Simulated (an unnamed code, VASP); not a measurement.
# AgPbSBr in two plane-wave programs, part 2 of 2

Wanted: the spread between two codes on one cell, functional and k mesh. The cell is generated by rule, not measured, and may not be a known phase. The cell is taken from a series of runs on this material, whose earlier steps may have relaxed, scaled, displaced or heated it; both programs get it as it stands.

VASP 6.6.1 and the unnamed code.

So far: The starting structure; the unnamed code: relaxation of cell and atoms, PBEsol.

### 3. VASP: relaxation of cell and atoms, PBEsol

Level of this step: PBEsol; plane waves and PAW (Ag, Br, Pb_d, S); invented cell (VASP).

The same cell, functional, mesh and smearing now go to VASP, with its own data sets.

Lines of VASP's logs that name or quote its potential files are left out.

Contents of INCAR:

```
SYSTEM = AgPbSBr
PREC = Accurate
ENCUT = 500
EDIFF = 1E-07
NELM = 120
ISMEAR = 0
SIGMA = 0.02
LREAL = .FALSE.
ALGO = Normal
GGA = PS
NBANDS = 47
LASPH = .TRUE.
LORBIT = 11
LWAVE = .FALSE.
LCHARG = .FALSE.
ISIF = 3
IBRION = 2
NSW = 80
EDIFFG = -0.005
GGA_COMPAT = .FALSE.
NELMIN = 4
EFERMI = MIDGAP
KPAR = 2
```

Contents of POSCAR:

```
AgPbSBr
1.0
    2.9387940000      2.9387940000      0.0000000000
   -2.9387940000      2.9387940000      0.0000000000
    0.0000000000      0.0000000000     11.2391070000
Ag Br Pb S
2 2 2 2
Direct
    0.0000000000      1.0000000000      0.4818987843
    0.5000000000      0.5000000000      0.7681012379
    0.5000000000      0.5000000000      0.5222930522
    0.0000000000      1.0000000000      0.7277069700
    0.0000000000      1.0000000000      0.9983527161
    0.5000000000      0.5000000000      0.2516473061
    0.5000000000      0.5000000000      0.9917431162
    0.0000000000      1.0000000000      0.2582569060
```

Contents of KPOINTS:

```
Automatic mesh
0
Gamma
6 6 2
0 0 0
```

The projector-augmented-wave data sets are Ag, Br, Pb_d and S (PBE family, release 64).

Started as:

```bash
$ mpirun -np 2 vasp_std
```

Numbers of over 12 decimals in the logs are rounded to 6 here.

What it wrote:

```text
[banner, memory and clock lines left out]
running    2 mpi-ranks, on    1 nodes
 distrk:  each k-point on    1 cores,    2 groups
 distr:  one band on    1 cores,    1 groups

 POSCAR found type information on POSCAR AgBrPbS
 POSCAR found :  4 types and       8 ions
|                                                                             |
|               ----> ADVICE to this user running VASP <----                  |
|                                                                             |
|     You enforced a specific xc type in the INCAR file but a different       |
|     [... a line on the potential file left out ...]
|     I HOPE YOU KNOW WHAT YOU ARE DOING!                                     |
|                                                                             |

 LDA part: xc-table for (Slater+PW92), standard interpolation
 POSCAR, INCAR and KPOINTS ok, starting setup
 FFT: planning ... GRIDC
 FFT: planning ... GRID_SOFT
 FFT: planning ... GRID
 WAVECAR not read
 entering main loop
       N       E                     dE             d eps       ncg     rms          rms(c)
DAV:   1     0.747620853062E+03    0.74762E+03   -0.33969E+04  1880   0.159E+03
DAV:   2     0.684740519291E+02   -0.67915E+03   -0.65285E+03  1950   0.413E+02
DAV:   3    -0.266785520312E+02   -0.95153E+02   -0.92089E+02  2563   0.167E+02
DAV:   4    -0.313768430761E+02   -0.46983E+01   -0.46581E+01  2209   0.367E+01
DAV:   5    -0.315766545459E+02   -0.19981E+00   -0.19972E+00  2586   0.848E+00    0.116E+01
DAV:   6    -0.303820595643E+02    0.11946E+01   -0.27096E+00  2505   0.147E+01    0.779E+00
DAV:   7    -0.304317483392E+02   -0.49689E-01   -0.13582E+00  2291   0.464E+00    0.325E+00
DAV:   8    -0.304101514274E+02    0.21597E-01   -0.92923E-02  2464   0.186E+00    0.820E-01
DAV:   9    -0.304109225010E+02   -0.77107E-03   -0.16044E-02  2077   0.607E-01    0.212E-01
DAV:  10    -0.304109761412E+02   -0.53640E-04   -0.86268E-04  2817   0.150E-01    0.115E-01
DAV:  11    -0.304110512304E+02   -0.75089E-04   -0.14136E-04  2070   0.627E-02    0.426E-02
DAV:  12    -0.304110551684E+02   -0.39380E-05   -0.19374E-05  2483   0.309E-02    0.132E-02
DAV:  13    -0.304110557766E+02   -0.60818E-06   -0.86573E-06  2197   0.130E-02    0.318E-03
DAV:  14    -0.304110556477E+02    0.12887E-06   -0.50633E-07  2130   0.511E-03    0.137E-03
DAV:  15    -0.304110556119E+02    0.35824E-07   -0.18150E-07  1542   0.184E-03
   1 F= -.30411056E+02 E0= -.30411056E+02  d E =-.304111E+02
 curvature:   0.00 expect dE= 0.000E+00 dE for cont linesearch  0.000E+00
 trial: gam= 0.00000 g(F)=  0.480E-05 g(S)=  0.762E-04 ort = 0.000E+00 (trialstep = 0.100E+01)
 search vector abs. value=  0.810E-04
 bond charge predicted
       N       E                     dE             d eps       ncg     rms          rms(c)
DAV:   1    -0.304120897652E+02   -0.10341E-02   -0.26879E-02  2203   0.149E+00    0.201E-01
DAV:   2    -0.304111797859E+02    0.90998E-03   -0.26544E-03  2097   0.512E-01    0.710E-02
DAV:   3    -0.304110940992E+02    0.85687E-04   -0.31206E-04  2253   0.137E-01    0.411E-02
DAV:   4    -0.304110879072E+02    0.61920E-05   -0.68498E-05  2493   0.830E-02    0.110E-02
DAV:   5    -0.304110875402E+02    0.36703E-06   -0.14246E-05  2336   0.301E-02    0.925E-03
DAV:   6    -0.304110887178E+02   -0.11776E-05   -0.13162E-06  2023   0.697E-03    0.338E-03
DAV:   7    -0.304110892676E+02   -0.54985E-06   -0.48724E-07  1744   0.617E-03    0.678E-04
DAV:   8    -0.304110892854E+02   -0.17783E-07   -0.75859E-08  1143   0.275E-03
   2 F= -.30411089E+02 E0= -.30411089E+02  d E =-.336735E-04
 trial-energy change:   -0.000034  1 .order   -0.000035   -0.000081    0.000010
 step:   0.8763(harm=  0.8888)  dis= 0.00020  next Energy=   -30.411090 (dE=-0.343E-04)
 reached required accuracy - stopping structural energy minimisation
```

Parts of OUTCAR (step 3):

```text
ion  position               nearest neighbor table
   1  0.000  0.000  0.482-   8 2.51   4 2.76   3 2.97   3 2.97   3 2.97   3 2.97
   2  0.500  0.500  0.768-   7 2.51   3 2.76   4 2.97   4 2.97   4 2.97   4 2.97
   3  0.500  0.500  0.522-   2 2.76   1 2.97   1 2.97   1 2.97   1 2.97   6 3.04
   4  0.000  0.000  0.728-   1 2.76   2 2.97   2 2.97   2 2.97   2 2.97   5 3.04
   5  0.000  0.000  0.998-   8 2.92   7 2.94   7 2.94   7 2.94   7 2.94   4 3.04   6 4.09   6 4.09
                             6 4.09   6 4.09
   6  0.500  0.500  0.252-   7 2.92   8 2.94   8 2.94   8 2.94   8 2.94   3 3.04   5 4.09   5 4.09
                             5 4.09   5 4.09
   7  0.500  0.500  0.992-   2 2.51   6 2.92   5 2.94   5 2.94   5 2.94   5 2.94
   8  0.000  0.000  0.258-   1 2.51   5 2.92   6 2.94   6 2.94   6 2.94   6 2.94

  LATTYP: Found a simple tetragonal cell.
 ALAT       =     4.1560823318
 C/A-ratio  =     2.7042551381

 Subroutine GETGRP returns: Found 16 space group operations
 (whereof  8 operations were pure point group operations)

The static configuration has the point symmetry C_4v.
 The point group associated with its full space group is D_4h.

 Found     20 irreducible k-points:

   k-points           NKPTS =     20   k-points in BZ     NKDIM =     20   number of bands    NBANDS=     47

   dimension x,y,z NGX =    30 NGY =   30 NGZ =   84
   dimension x,y,z NGXF=    60 NGYF=   60 NGZF=  168

   ENCUT  =  500.0 eV  36.75 Ry    6.06 a.u.   7.58  7.58 20.49*2*pi/ulx,y,z

   NELECT =      76.0000    total number of electrons

 k-points in reciprocal lattice and weights: Automatic mesh
   0.00000000  0.00000000  0.00000000       0.014
   0.16666667  0.00000000  0.00000000       0.056
   0.33333333  0.00000000  0.00000000       0.056
   0.50000000  0.00000000  0.00000000       0.028
   0.16666667  0.16666667  0.00000000       0.056
   0.33333333  0.16666667  0.00000000       0.111
   0.50000000  0.16666667  0.00000000       0.056
   0.33333333  0.33333333  0.00000000       0.056
   0.50000000  0.33333333  0.00000000       0.056
[...]
0.50000000  0.33333333  0.50000000       0.056
   0.50000000  0.50000000  0.50000000       0.014

 average (electrostatic) potential at core
       1 -72.6798       2 -72.6798       3 -60.7616       4 -60.7616       5 -91.9591
       6 -91.9591       7 -86.2720       8 -86.2720

 E-fermi :   5.4417

 k-point     1 :       0.0000    0.0000    0.0000
  band No.  band energies     occupation
    ...
     34       2.8780      2.00000
     35       3.0717      2.00000
     36       3.0717      2.00000
     37       3.2985      2.00000
     38       3.4043      2.00000
     39       6.9853      0.00000
     40       7.6032      0.00000
     41       8.3069      0.00000
     42       8.7589      0.00000
     43       9.1950      0.00000
    ...

 k-point     2 :       0.1667    0.0000    0.0000
  band No.  band energies     occupation
    ...
     34       3.1652      2.00000
     35       3.1814      2.00000
     36       3.4027      2.00000
     37       3.6906      2.00000
     38       4.1931      2.00000
     39       7.4633      0.00000
     40       7.7351      0.00000
     41       8.0798      0.00000
     42       8.2293      0.00000
     43       8.9904      0.00000
    ...

 k-point     3 :       0.3333    0.0000    0.0000
  band No.  band energies     occupation
    ...
     34       3.7800      2.00000
     35       3.9282      2.00000
     36       3.9994      2.00000
     37       4.2685      2.00000
     38       4.8466      2.00000
     39       6.7202      0.00000
     40       6.7630      0.00000
     41       7.7604      0.00000
     42       7.9686      0.00000
     43       8.0432      0.00000
    ...

  Total        0.0068631      0.0068631      0.0228701      0.0000000      0.0000000      0.0000000
  in kB        0.0567074      0.0567074      0.1889684      0.0000000      0.0000000      0.0000000
  external PRESSURE =       0.1007944 kB  Pullay stress =       0.0000000 kB

  energy-cutoff  :      500.00
  volume of cell :      193.91
      direct lattice vectors                 reciprocal lattice vectors
     2.937621138  2.937621138 -0.000000000     0.170205747  0.170205747  0.000000000
    -2.937621138  2.937621138  0.000000000    -0.170205747  0.170205747  0.000000000
     0.000000000 -0.000000000 11.234889307     0.000000000  0.000000000  0.089008443

 POSITION                                       TOTAL-FORCE (eV/Angst)
 -----------------------------------------------------------------------------------
      0.00000      5.87524      5.41429         0.000000     -0.000000      0.003380
      0.00000      2.93762      8.62932        -0.000000     -0.000000     -0.003380
      0.00000      2.93762      5.86813         0.000000     -0.000000      0.004163
      2.93762      2.93762      8.17548         0.000000      0.000000     -0.004163
      2.93762      2.93762     11.21643         0.000000      0.000000      0.000519
      0.00000      2.93762      2.82718        -0.000000     -0.000000     -0.000519
      0.00000      2.93762     11.14224         0.000000     -0.000000      0.002136
     -2.93762      2.93762      2.90137         0.000000      0.000000     -0.002136
 -----------------------------------------------------------------------------------
    total drift:                               -0.000000      0.000000     -0.000000

  FREE ENERGIE OF THE ION-ELECTRON SYSTEM (eV)
  ---------------------------------------------------
  free  energy   TOTEN  =       -30.4110892854 eV

  energy  without entropy=      -30.4110892854  energy(sigma->0) =      -30.41108929

 reached required accuracy - stopping structural energy minimisation

 total charge
# of ion       s       p       d       tot
------------------------------------------
    1        0.267   0.186   9.304   9.757
    2        0.267   0.186   9.304   9.757
    3        1.613   3.176   0.025   4.813
    4        1.613   3.176   0.025   4.813
    5        1.479   0.514   9.846  11.839
    6        1.479   0.514   9.846  11.839
    7        1.339   2.320   0.000   3.658
    8        1.339   2.320   0.000   3.658
--------------------------------------------------
tot          9.395  12.390  38.350  60.135

[... 3 further parts left out ...]
```

The gap is read on the k-mesh alone, so it is an upper bound where the band edges lie off the mesh. The run keeps the 16 symmetry operations of its start, so it cannot find a distortion of lower symmetry.

### 4. Comparison

Known differences besides the potentials themselves: the data sets hold 92 valence electrons in the unnamed code (on its default PAW (the set named soft_2) files) and 76 in VASP; the cutoff is 420 eV in the unnamed code and 500 eV in VASP; the unnamed code makes its cores anew for this functional, VASP keeps those of its PBE data sets; the unnamed code adds a Pulay correction to the stress that steers its cell, VASP none. Total energies have different zeros and are not compared.

Compared:

| quantity | unnamed code | VASP | difference |
| --- | --- | --- | --- |
| volume (Å³) | 194.13 | 193.91 | +0.12 % |
| edge a after relaxation, in the typed setting (Å) | 4.156 | 4.154 | +0.04 % |
| edge c after relaxation, in the typed setting (Å) | 11.239 | 11.235 | +0.04 % |

### 5. Outcome

| Property | Result |
| --- | --- |
| difference in volume (relaxation of cell and atoms, PBEsol) | 0.12 % |

The difference in volume is 0.12 % (relaxation of cell and atoms, PBEsol), within the 1.2 % picked in this series as the mark of a large difference, as far as the stopping tolerances let one tell. The data sets hold unlike numbers of valence electrons (92 in the unnamed code and 76 in VASP), so part of the differences may come from the potentials. Such differences can come from data sets, numerical settings and the points named under the comparisons, not from the functional's error against experiment.

[Lines on the potential files, build, host, timing and source positions are cut from VASP's logs without a mark.]

[Logs are printed without paths, hosts, clocks, repeated set-up lines and the standing remarks that a program may print on its own settings, such as how far it seeks lower states.]

[Hosts, paths, dates, database ids (printed as entryN), source tags and the programs' standing remarks are cut or masked in the printed files.]

[VASP runs that did not converge can be left out without a line of their own.]
